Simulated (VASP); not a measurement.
# I2ClO2 (a cell with a defect) in VASP: notebook, part 3 of 3

VASP 6.6.1. Earlier steps stand in the parts before.

## Step 5: Molecular dynamics, PBE

File INCAR:

```
PREC = Accurate
ENCUT = 520
EDIFF = 1E-5
ISMEAR = -1
SIGMA = 0.05
LREAL = False
LASPH = True
NELM = 80
ALGO = Normal
ISIF = 2
LWAVE = False
LCHARG = False
GGA = PE
IBRION = 0
NSW = 20
POTIM = 1.0
TEBEG = 900.0
TEEND = 900.0
ISYM = 0
NELMIN = 4
RANDOM_SEED = 666929 0 0
MDALGO = 1
ANDERSEN_PROB = 0.0
```

File KPOINTS:

```
regular mesh
0
Gamma
  4 4 2
```

File POSCAR:

```
I2ClO2
1.0
    4.1040160000     -0.0016760000     -0.0117890000
   -0.0014530000      3.3387410000      0.0271920000
   -0.0234340000      0.0623650000      8.1628030000
I O Cl
2 2 1
Direct
    0.0198720000      0.5183680000      0.1176940000
    0.5095960000      0.9883800000      0.8635720000
    0.9926060000      0.9653390000      0.9785400000
    0.5039180000      0.5010400000      0.0417110000
    0.5268680000      0.5367410000      0.6448740000
```

Potentials or basis: VASP PAW PBE potentials, release 64 (I, O, Cl).

The run is started by

```
$ cat potpaw_PBE.64/I/POTCAR potpaw_PBE.64/O/POTCAR potpaw_PBE.64/Cl/POTCAR > POTCAR
$ mpirun -np 1 vasp_std > vasp.out
```

OUTCAR:

```text
PREC = Accurate
   ENCUT = 520
   EDIFF = 1E-5
   ISMEAR = -1
   LREAL = False
   LASPH = True
   NELM = 80
   ISIF = 2
   GGA = PE
   IBRION = 0
   NSW = 20
   POTIM = 1.0
   TEBEG = 900.0
   ISYM = 0
   NELMIN = 4

 ion  position               nearest neighbor table
   1  0.020  0.518  0.118-   3 1.86   4 2.09   3 2.19   4 2.20   2 3.28   2 3.32   2 3.41   2 3.45

   2  0.510  0.988  0.864-   4 2.17   3 2.19   4 2.26   3 2.33   5 2.36   5 2.54   1 3.28   1 3.32
                             1 3.41   1 3.45
   3  0.993  0.965  0.979-   1 1.86   1 2.19   2 2.19   2 2.33
   4  0.504  0.501  0.042-   1 2.09   2 2.17   1 2.20   2 2.26
   5  0.527  0.537  0.645-   2 2.36   2 2.54

IMPORTANT INFORMATION: All symmetrisations will be switched off!
NOSYMM: (Re-)initialisation of all symmetry stuff for point group C_1.

----------------------------------------------------------------------------------------

                                     Primitive cell

  volume of cell :     111.8408

  direct lattice vectors                    reciprocal lattice vectors
     4.104016000 -0.001676000 -0.011789000     0.243665816  0.000100351  0.000698756
    -0.001453000  3.338741000  0.027192000     0.000115751  0.299532784 -0.002288142
    -0.023434000  0.062365000  8.162803000     0.000351525 -0.000997661  0.122515569

  length of vectors
     4.104033274  3.338852045  8.163074872     0.243666838  0.299541546  0.122520136

  position of ions in fractional coordinates (direct lattice)
     0.019872000  0.518368000  0.117694000
     0.509596000  0.988380000  0.863572000
     0.992606000  0.965339000  0.978540000
     0.503918000  0.501040000  0.041711000
     0.526868000  0.536741000  0.644874000

  ion indices of the primitive-cell ions
   primitive index   ion index
                 1           1
                 2           2
[... 98 lines left out ...]
   IVDW    =     0    specifies the selected vdW correction
   LEPSILON=     F    determine dielectric tensor
   LRPA    =     F    only Hartree local field effects (RPA)
 molecular dynamics for ions
 non-spin polarized calculation
  energy-cutoff  :      520.00
  volume of cell :      111.84
 maximum number of plane-waves:      3034
 NGX is ok and might be reduce to    32
   NGX = 15   NGY = 13   NGZ = 31

--------------------------------------- Ionic step        1  -------------------------------------------

 number of electron      32.9999997 magnetization

 Free energy of the ion-electron system (eV)
  ---------------------------------------------------
  ext. energy  EPLUGINS =         0.00000000
  ---------------------------------------------------
  free energy    TOTEN  =        -8.20437037 eV

  energy without entropy =       -8.17442022  energy(sigma->0) =       -8.18939530

------------------------ aborting loop because EDIFF is reached ----------------------------------------

  FORCE on cell =-STRESS in cart. coord.  units (eV):
  Direction    XX          YY          ZZ          XY          YZ          ZX
  --------------------------------------------------------------------------------------
  -------------------------------------------------------------------------------------
  Total       24.0211974     25.8604815     19.7708731      0.0243878     -1.1954261     -0.0567600
  in kB      344.1159629    370.4646497    283.2278885      0.3493682    -17.1250920     -0.8131157
  external PRESSURE =     332.6028337 kB  Pullay stress =       0.0000000 kB
[... 124 lines left out ...]
  ENERGY OF THE ELECTRON-ION-THERMOSTAT SYSTEM (eV)
  ---------------------------------------------------
% ion-electron   TOTEN  =        -8.261789  see above
  kinetic energy EKIN   =         0.532097
  kin. lattice  EKIN_LAT=         0.000000  (temperature 1029.11 K)
  nose potential ES     =         0.000000
  nose kinetic   EPS    =         0.000000
  ---------------------------------------------------
  total energy   ETOTAL =        -7.729692 eV

[... ionic steps 4 to 17 ...]

--------------------------------------- Ionic step       18  -------------------------------------------

 number of electron      32.9999992 magnetization

------------------------ aborting loop because EDIFF is reached ----------------------------------------
[... 93 lines left out ...]
--------------------------------------- Ionic step       20  -------------------------------------------

 number of electron      33.0000005 magnetization

 Free energy of the ion-electron system (eV)
  ---------------------------------------------------
  ext. energy  EPLUGINS =         0.00000000
  ---------------------------------------------------
  free energy    TOTEN  =        -9.96746673 eV

  energy without entropy =       -9.92950894  energy(sigma->0) =       -9.94848784

 E-fermi :   5.1984     XC(G=0):  -8.6350

 val. band max:        5.1851647991   @ k =   0.5000   0.2500  -0.0000
 cond. band min:       5.2190151582   @ k =   0.5000   0.2500   0.5000
 fundamental gap:      0.0338503591
 Fermi energy:         5.1983663610

 k-point     1 :       0.0000    0.0000    0.0000
  band No.  band energies     occupation
      1     -17.8266      2.00000
      2     -14.6123      2.00000
      3     -12.4604      2.00000
      4      -9.4722      2.00000
      5      -6.6256      2.00000
      6      -4.6305      2.00000
[... 487 lines left out ...]
  ENERGY OF THE ELECTRON-ION-THERMOSTAT SYSTEM (eV)
  ---------------------------------------------------
% ion-electron   TOTEN  =        -9.967467  see above
  kinetic energy EKIN   =         2.238062
  kin. lattice  EKIN_LAT=         0.000000  (temperature 4328.58 K)
  nose potential ES     =         0.000000
  nose kinetic   EPS    =         0.000000
  ---------------------------------------------------
  total energy   ETOTAL =        -7.729405 eV
```

OSZICAR:

```text
N       E                     dE             d eps       ncg     rms          rms(c)
DAV:   1     0.247541354746E+03    0.24754E+03   -0.14474E+04   800   0.140E+03
DAV:   2     0.936169400115E+01   -0.23818E+03   -0.23221E+03  1128   0.280E+02
DAV:   3    -0.107548822030E+02   -0.20117E+02   -0.19560E+02   956   0.911E+01
[... 123 lines left out ...]
       N       E                     dE             d eps       ncg     rms          rms(c)
DAV:   1    -0.996742359290E+01   -0.17683E+00   -0.82445E-03   960   0.327E+00    0.313E-02
DAV:   2    -0.996746798701E+01   -0.44394E-04   -0.47638E-04   800   0.208E-01    0.194E-02
DAV:   3    -0.996746682384E+01    0.11632E-05   -0.48505E-06   448   0.213E-02    0.111E-02
DAV:   4    -0.996746673027E+01    0.93566E-07   -0.22263E-06   400   0.124E-02
     20 T=  4329. E= -.77294048E+01 F= -.99674667E+01 E0= -.99484878E+01  EK= 0.22381E+01 SP= 0.00E+00 SK= 0.00E+00
```

CONTCAR:

```text
I2ClO2
   1.00000000000000
     4.1040159999999997   -0.0016760000000000   -0.0117890000000000
    -0.0014530000000000    3.3387410000000002    0.0271920000000000
    -0.0234340000000000    0.0623650000000000    8.1628030000000003
  I               O               Cl
     2     2     1
Direct
     0.0203649095045729    0.5164996815512716    0.1325957087331802
     0.4957550112057791    1.0038931686088470    0.8531051437207607
     1.0438920885070770    0.9296198625746385    0.9777720307124265
     0.5640887795978301    0.4798588503683867    0.0519976514149593
     0.5243467680730877    0.5135784616588764    0.6247036496811765

  0.10039946E-03 -0.41580083E-04  0.10931483E-01
 -0.33370545E-02  0.33867534E-02 -0.55775448E-02
  0.13344214E-01 -0.10720351E-01 -0.86051920E-02
  0.10735315E-01 -0.77735177E-02  0.81630445E-02
  0.71847242E-03 -0.36277318E-02 -0.18964877E-01

           1
   1.00000000000000
  0.10000000E+01  0.00000000E+00  0.00000000E+00  0.00000000E+00
  0.20397008E-01  0.51646223E+00  0.13393506E+00
  0.49493833E+00  0.49199882E-02  0.85241726E+00
  0.47136529E-01  0.92643000E+00  0.97673315E+00
  0.56670953E+00  0.47751299E+00  0.53009281E-01
  0.52450822E+00  0.51253531E+00  0.62238403E+00
  0.00000000E+00  0.00000000E+00  0.00000000E+00
  0.00000000E+00  0.00000000E+00  0.00000000E+00
  0.00000000E+00  0.00000000E+00  0.00000000E+00
  0.00000000E+00  0.00000000E+00  0.00000000E+00
  0.00000000E+00  0.00000000E+00  0.00000000E+00
  0.00000000E+00  0.00000000E+00  0.00000000E+00
  0.00000000E+00  0.00000000E+00  0.00000000E+00
  0.00000000E+00  0.00000000E+00  0.00000000E+00
  0.00000000E+00  0.00000000E+00  0.00000000E+00
  0.00000000E+00  0.00000000E+00  0.00000000E+00
```

It took 2.1 min on 1 thread of Intel Xeon 6975P-C (Granite Rapids), shared host; peak memory 0.3 GiB.

Step by step:
```
step  potential energy change (eV)  largest force (eV/Å)  pressure (GPa)  volume (Å³)  temperature (K)
   1                        0.0000                6.5748           33.26       111.84              918
   2                       -0.0250                6.5190           33.10       111.84              966
   3                       -0.0574                6.4651           32.93       111.84             1029
   4                       -0.0969                6.4164           32.76       111.84             1106
   5                       -0.1434                6.3721           32.53       111.84             1195
   6                       -0.1966                6.3297           32.26       111.84             1298
   7                       -0.2567                6.2895           31.95       111.84             1414
   8                       -0.3235                6.2505           31.62       111.84             1544
   9                       -0.3970                6.2116           31.24       111.84             1686
  10                       -0.4773                6.1724           30.83       111.84             1841
  11                       -0.5646                6.1317           30.40       111.84             2010
  12                       -0.6592                6.0890           29.93       111.84             2193
  13                       -0.7616                6.0448           29.42       111.84             2391
  14                       -0.8724                5.9994           28.90       111.84             2606
  15                       -0.9927                5.9550           28.33       111.84             2839
  16                       -1.1235                5.9108           27.74       111.84             3092
  17                       -1.2658                5.8614           27.09       111.84             3367
  18                       -1.4201                5.7960           26.39       111.84             3666
  19                       -1.5862                5.7032           25.65       111.84             3987
  20                       -1.7631                5.5852           24.88       111.84             4329
```

Caveat: the k mesh is coarse (spacing up to 0.47 Å⁻¹), so the values aren't converged.
